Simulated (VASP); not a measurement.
# ZrPO3 in VASP: a series of runs

One slab, ZrPO3, is run at these levels: PBE; tasks: single point, molecular dynamics.

Program: VASP 6.6.1. These are calculated values, not measurements. Logs are shortened: lines on timing, memory, paths and dates and some standing lists are left out, and cuts for length are marked.

## (1) The slab as given

The cell holds a slab with vacuum, 5 atoms: a = 3.926 Å, b = 5.481 Å, c = 15.679 Å, α = 90.00°, β = 90.00°, γ = 90.02°.

The cell was built by a generator and needn't be a form met in nature.

## (2) Single point, PBE

File INCAR:

```
ALGO = Fast
EDIFF = 1E-6
ENCUT = 520
GGA = PE
ISIF = 2
ISMEAR = -1
LASPH = True
LCHARG = False
LREAL = False
LWAVE = False
NBANDS = 26
NELM = 100
PREC = Accurate
SIGMA = 0.05
```

File KPOINTS:

```
k-points
0
Gamma
  4 3 1
```

File POSCAR:

```
ZrPO3
1.0
   -3.9261870000      0.0000000000      0.0000000000
    0.0020780000      5.4812460000      0.0000000000
    0.0000000000      0.0000000000    -15.6789386400
P O Zr
1 3 1
Direct
    0.0084606096      0.3801422158      0.4638914538
    0.4980644205      0.1188897561      0.5383802331
    0.0296651370      0.8464268891      0.4548655240
    0.5345096826      0.5933431924      0.5389991526
    0.5266320997      0.8450932507      0.4588461506
```

Potentials or basis: VASP PAW PBE potentials, release 64 (P, O, Zr_sv).

Run with:

```
cat potpaw_PBE.64/P/POTCAR potpaw_PBE.64/O/POTCAR potpaw_PBE.64/Zr_sv/POTCAR > POTCAR
mpirun -np 1 vasp_std > vasp.out
```

OUTCAR:

```text
EDIFF = 1E-6
   ENCUT = 520
   GGA = PE
   ISIF = 2
   ISMEAR = -1
   LASPH = True
   LREAL = False
   NELM = 100
   PREC = Accurate

 ion  position               nearest neighbor table
   1  0.008  0.380  0.464-   5 3.18   5 3.26
   2  0.498  0.119  0.538-   5 1.95
   3  0.030  0.846  0.455-   5 1.95   5 1.98
   4  0.535  0.593  0.539-   5 1.87
   5  0.527  0.845  0.459-   4 1.87   3 1.95   2 1.95   3 1.98   1 3.18   1 3.26

  LATTYP: Found a simple monoclinic cell.
 ALAT       =     3.9261870000
 B/A-ratio  =     3.9934263549
 C/A-ratio  =     1.3960736954
 COS(beta)  =    -0.0003791109

  Lattice vectors:

 A1 = (  -3.9261870000,   0.0000000000,   0.0000000000)
 A2 = (   0.0000000000,   0.0000000000,  15.6789386400)
 A3 = (   0.0020780000,   5.4812460000,   0.0000000000)

Analysis of symmetry for initial positions (statically):
=====================================================================
 Subroutine PRICEL returns:
 Original cell was already a primitive cell.

 Routine SETGRP: Setting up the symmetry group for a
 simple monoclinic supercell.

 Subroutine GETGRP returns: Found  1 space group operations
 (whereof  1 operations were pure point group operations)
 out of a pool of  4 trial point group operations.

The static configuration has the point symmetry C_1 .

Analysis of symmetry for dynamics (positions and initial velocities):
=====================================================================
 Subroutine PRICEL returns:
 Original cell was already a primitive cell.

 Routine SETGRP: Setting up the symmetry group for a
 simple monoclinic supercell.

 Subroutine GETGRP returns: Found  1 space group operations
 (whereof  1 operations were pure point group operations)
 out of a pool of  4 trial point group operations.

The dynamic configuration has the point symmetry C_1 .

 Subroutine INISYM returns: Found  1 space group operations
 (whereof  1 operations are pure point group operations),
 and found     1 'primitive' translations

----------------------------------------------------------------------------------------

                                     Primitive cell

  volume of cell :     337.4170

  direct lattice vectors                    reciprocal lattice vectors
    -3.926187000  0.000000000  0.000000000    -0.254700044  0.000096560  0.000000000
     0.002078000  5.481246000  0.000000000     0.000000000  0.182440270  0.000000000
     0.000000000  0.000000000-15.678938640     0.000000000  0.000000000 -0.063779827

  length of vectors
     3.926187000  5.481246394 15.678938640     0.254700062  0.182440270  0.063779827

  position of ions in fractional coordinates (direct lattice)
     0.008460610  0.380142216  0.463891454
     0.498064421  0.118889756  0.538380233
     0.029665137  0.846426889  0.454865524
     0.534509683  0.593343192  0.538999153
     0.526632100  0.845093251  0.458846151

  ion indices of the primitive-cell ions
   primitive index   ion index
                 1           1
                 2           2
                 3           3
                 4           4
                 5           5

----------------------------------------------------------------------------------------

 KPOINTS: k-points

Automatic generation of k-mesh.
 Grid dimensions read from file:
 generate k-points for:    4    3    1

 Generating k-lattice:

  Cartesian coordinates                     Fractional coordinates (reciprocal lattice)
    -0.063675011  0.000024140  0.000000000     0.250000000  0.000000000  0.000000000
     0.000000000  0.060813423  0.000000000     0.000000000  0.333333333  0.000000000
     0.000000000  0.000000000 -0.063779827     0.000000000  0.000000000  1.000000000

  Length of vectors
     0.063675015  0.060813423  0.063779827

  Shift w.r.t. Gamma in fractional coordinates (k-lattice)
     0.000000000  0.000000000  0.000000000

 Subroutine IBZKPT returns following result:
 ===========================================

 Found      7 irreducible k-points:

 Following reciprocal coordinates:
            Coordinates               Weight
  0.000000  0.000000  0.000000      1.000000
  0.250000  0.000000  0.000000      2.000000
  0.500000  0.000000  0.000000      1.000000
  0.000000  0.333333  0.000000      2.000000
  0.250000  0.333333  0.000000      2.000000
  0.500000  0.333333  0.000000      2.000000
 -0.250000  0.333333  0.000000      2.000000
   k-points           NKPTS =      7   k-points in BZ     NKDIM =      7   number of bands    NBANDS=     26
   number of dos      NEDOS =    301   number of ions     NIONS =      5
   total plane-waves  NPLWV = 151200
   dimension x,y,z NGX =    30 NGY =   42 NGZ =  120
   dimension x,y,z NGXF=    60 NGYF=   84 NGZF=  240
   ions per type =               1   3   1
   NGX,Y,Z   is equivalent  to a cutoff of  12.70, 12.74, 12.72 a.u.
   NGXF,Y,Z  is equivalent  to a cutoff of  25.41, 25.48, 25.45 a.u.
 SYSTEM =  unknown system
   PREC   = accura    normal or accurate (medium, high low for compatibility)
   ISTART =      0    job   : 0-new  1-cont  2-samecut
   ICHARG =      2    charge: 1-file 2-atom 10-const
   ISPIN  =      1    spin polarized calculation?
   LNONCOLLINEAR =      F non collinear calculations
   LSORBIT =      F    spin-orbit coupling
   LASPH  =      T    aspherical Exc in radial PAW
   ENCUT  =  520.0 eV  38.22 Ry    6.18 a.u.   7.30 10.19 29.15*2*pi/ulx,y,z
   NELM   =    100;   NELMIN=  2; NELMDL= -5     # of ELM steps
   EDIFF  = 0.1E-05   stopping-criterion for ELM
   LREAL  =      F    real-space projection
   EDIFFG = 0.1E-04   stopping-criterion for IOM
   NSW    =      0    number of steps for IOM
   IBRION =     -1    ionic relax: 0-MD 1-quasi-New 2-CG
   NFREE  =      0    steps in history (QN), initial steepest desc. (CG)
   ISIF   =      2    stress and relaxation
   ISYM   =      2    0-nonsym 1-usesym 2-fastsym
   POTIM  = 0.5000    time-step for ionic-motion
   TEBEG  =    0.0;   TEEND  =   0.0 temperature during run
   PSTRESS=    0.0 pullay stress
   NELECT =      35.0000    total number of electrons
   NUPDOWN=      -1.0000    fix difference up-down
   EMIN   =  10.00;   EMAX   =-10.00  energy-range for DOS
   EFERMI =   0.00;   METHOD = LEGACY
   ISMEAR =    -1;   SIGMA  =   0.05  broadening in eV -4-tet -1-fermi 0-gaus
   EFERMI_NEDOS =   21; number of points for ismear=-14 and -15
   IALGO  =     68    algorithm
   IMIX   =      4    mixing-type and parameters
     AMIX     =   0.40;   BMIX     =  1.00
     AMIX_MAG =   1.60;   BMIX_MAG =  1.00
  volume/ion in A,a.u.               =      67.48       455.40
  Fermi-wavevector in a.u.,A,eV,Ry     =   0.769205  1.453586  8.050237  0.591676
  Thomas-Fermi vector in A             =   1.870143
   LORBIT       =      0    0 simple, 1 ext, 2 COOP (PROOUT), +10 PAW based schemes
   GGA     = PE    functional components
   LHFCALC =     F    Hartree Fock is set to
   AEXX    =    0.0000 exact exchange contribution
   IVDW    =     0    specifies the selected vdW correction
   LEPSILON=     F    determine dielectric tensor
   LRPA    =     F    only Hartree local field effects (RPA)
 non-spin polarized calculation
 RMM-DIIS sequential band-by-band and
  energy-cutoff  :      520.00
  volume of cell :      337.42
 maximum number of plane-waves:      9114
 NGX is ok and might be reduce to    30
   NGX = 15   NGY = 21   NGZ = 59

 number of electron      35.0000002 magnetization

 Free energy of the ion-electron system (eV)
  ---------------------------------------------------
  ext. energy  EPLUGINS =         0.00000000
  ---------------------------------------------------
  free energy    TOTEN  =       -32.56463307 eV

  energy without entropy =      -32.52485189  energy(sigma->0) =      -32.54474248

 E-fermi :  -3.3191     XC(G=0):  -2.9895

 val. band max:       -3.3515127428   @ k =   0.5000   0.0000   0.0000
 cond. band min:      -3.3133754508   @ k =  -0.2500   0.3333   0.0000
 fundamental gap:      0.0381372920
 Fermi energy:        -3.3191312593

 k-point     1 :       0.0000    0.0000    0.0000
  band No.  band energies     occupation
      1     -51.2771      2.00000
      2     -29.9289      2.00000
      3     -29.6547      2.00000
      4     -29.5757      2.00000
      5     -21.4736      2.00000
      6     -19.9649      2.00000
[... 18 lines left out ...]
     25       1.6433      0.00000
     26       2.8228      0.00000

 k-point     2 :       0.2500    0.0000    0.0000
  band No.  band energies     occupation
      1     -51.2725      2.00000
      2     -29.9226      2.00000
      3     -29.8573      2.00000
      4     -29.6452      2.00000
      5     -20.5725      2.00000
      6     -19.9175      2.00000
[... 18 lines left out ...]
     25       1.8634      0.00000
     26       3.5062      0.00000

 k-point     3 :       0.5000    0.0000    0.0000
  band No.  band energies     occupation
      1     -51.2680      2.00000
      2     -30.1103      2.00000
      3     -29.9119      2.00000
      4     -29.6378      2.00000
      5     -19.8795      2.00000
      6     -19.5465      2.00000
[... 18 lines left out ...]
     25       2.5733      0.00000
     26       3.0170      0.00000

 k-point     4 :       0.0000    0.3333    0.0000
  band No.  band energies     occupation
      1     -51.2771      2.00000
      2     -29.9313      2.00000
      3     -29.6557      2.00000
      4     -29.5757      2.00000
      5     -21.4635      2.00000
      6     -19.9011      2.00000
[... 18 lines left out ...]
     25       1.7564      0.00000
     26       3.4426      0.00000

 k-point     5 :       0.2500    0.3333    0.0000
  band No.  band energies     occupation
      1     -51.2725      2.00000
      2     -29.9248      2.00000
      3     -29.8570      2.00000
      4     -29.6461      2.00000
      5     -20.5608      2.00000
      6     -19.8612      2.00000
[... 18 lines left out ...]
     25       1.8665      0.00000
     26       4.1055      0.00000

 k-point     6 :       0.5000    0.3333    0.0000
  band No.  band energies     occupation
      1     -51.2680      2.00000
      2     -30.1099      2.00000
      3     -29.9139      2.00000
      4     -29.6386      2.00000
      5     -19.8229      2.00000
      6     -19.5382      2.00000
[... 18 lines left out ...]
     25       2.6612      0.00000
     26       3.2195      0.00000

 k-point     7 :      -0.2500    0.3333    0.0000
  band No.  band energies     occupation
      1     -51.2725      2.00000
      2     -29.9248      2.00000
      3     -29.8570      2.00000
      4     -29.6461      2.00000
      5     -20.5602      2.00000
      6     -19.8599      2.00000
[... 18 lines left out ...]
     25       1.8653      0.00000
     26       4.0843      0.00000

------------------------ aborting loop because EDIFF is reached ----------------------------------------

  FORCE on cell =-STRESS in cart. coord.  units (eV):
  Direction    XX          YY          ZZ          XY          YZ          ZX
  --------------------------------------------------------------------------------------
  -------------------------------------------------------------------------------------
  Total        2.9411064      0.6051574     -1.8451987     -0.8820732      1.7583307      0.9185505
  in kB       13.9654322      2.8735051     -8.7616678     -4.1884013      8.3491871      4.3616085
  external PRESSURE =       2.6924232 kB  Pullay stress =       0.0000000 kB

 VOLUME and BASIS-vectors are now :
 -----------------------------------------------------------------------------
  energy-cutoff  :      520.00
  volume of cell :      337.42
      direct lattice vectors                 reciprocal lattice vectors
    -3.926187000  0.000000000  0.000000000    -0.254700044  0.000096560  0.000000000
     0.002078000  5.481246000  0.000000000     0.000000000  0.182440270  0.000000000
     0.000000000  0.000000000-15.678938640     0.000000000  0.000000000 -0.063779827

 POSITION                                       TOTAL-FORCE (eV/Angst)
 -----------------------------------------------------------------------------------
     -0.03243      2.08365     -7.27333         0.544225      0.308506     -2.968429
     -1.95525      0.65166     -8.44123        -0.257546      0.889019      1.452052
     -0.11471      4.63947     -7.13181         0.417632     -0.563412      2.303997
     -2.09735      3.25226     -8.45093        -0.488780     -2.328923      0.179097
     -2.06590      4.63216     -7.19422        -0.215531      1.694809     -0.966718
 -----------------------------------------------------------------------------------
    total drift:                                0.000209      0.000284     -0.002597

  FREE ENERGIE OF THE ION-ELECTRON SYSTEM (eV)
  ---------------------------------------------------
  free  energy   TOTEN  =       -32.5646330708 eV

  energy  without entropy=      -32.5248518946  energy(sigma->0) =      -32.54474248
```

Run time: 1.7 min. Hardware: 1 thread of Intel Xeon 6975P-C (Granite Rapids), shared host; peak memory 0.39 GiB.

Results:

* Free energy: -32.5646 eV
* Largest force: 3.034 eV/Å
* Band gap on the k mesh: none (metal or under the smearing width)

Forces in eV/Å, atoms in the order of the input:
```
P    0.544  0.309 -2.968
O   -0.258  0.889  1.452
O    0.418 -0.563  2.304
O   -0.489 -2.329  0.179
Zr  -0.216  1.695 -0.967
```

Caveat: the k mesh is coarse (spacing up to 0.40 Å⁻¹), so the values aren't converged; an odd number of electrons without spin polarisation forces a metal; a magnetic or distorted state may lie lower.

[end of part 1 of 2]
